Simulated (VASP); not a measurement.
Here is the system:

```
TiC
1.0
    3.06476     0.00000     0.00000
    0.00000     3.06476     0.00000
    0.00000     0.00000    28.01731
Ti C
6 6
Direct
  0.00000   0.50000   0.30663
  0.50000   0.00000   0.38398
  0.00000   0.50000   0.46132
  0.50000   0.00000   0.53868
  0.00000   0.50000   0.61602
  0.50000   0.00000   0.69337
  0.00000   0.50000   0.38398
  0.50000   0.00000   0.30663
  0.00000   0.50000   0.53868
  0.50000   0.00000   0.46132
  0.00000   0.50000   0.69337
  0.50000   0.00000   0.61602
```

Calculation: PBE GGA, VASP's PBE PAW potentials (set 64) (plane waves; VASP 6.6.1). Run with PREC = Normal, EDIFF = 1E-5, 450 eV cut-off, 9×9×1 Γ-centred mesh, first-order Methfessel-Paxton smearing of 0.10 eV, potentials Ti_sv C.

### Question
The ions are relaxed. Give the cell that the relaxation ends in.

### Answer

```
TiC
1.0
    3.06476     0.00000     0.00000
    0.00000     3.06476     0.00000
    0.00000     0.00000    28.01731
Ti C
6 6
Cartesian
  0.00000   1.53238   8.66106
  1.53238   0.00000  10.77487
  0.00000   1.53238  12.92667
  1.53238   0.00000  15.09065
  3.06476   1.53238  17.24244
  1.53238   3.06476  19.35625
  3.06476   1.53238  10.74121
  1.53238   3.06476   8.53938
  0.00000   1.53238  15.10577
  1.53238   3.06476  12.91155
  0.00000   1.53238  19.47793
  1.53238   0.00000  17.27610
```

### Question
How much energy does the relaxation gain?

### Answer
The energy (σ→0) changes by -14.0 meV/atom, in 6 ionic steps.

The cell is a thin slab with vacuum, built from TiC (rock salt): (100) face.
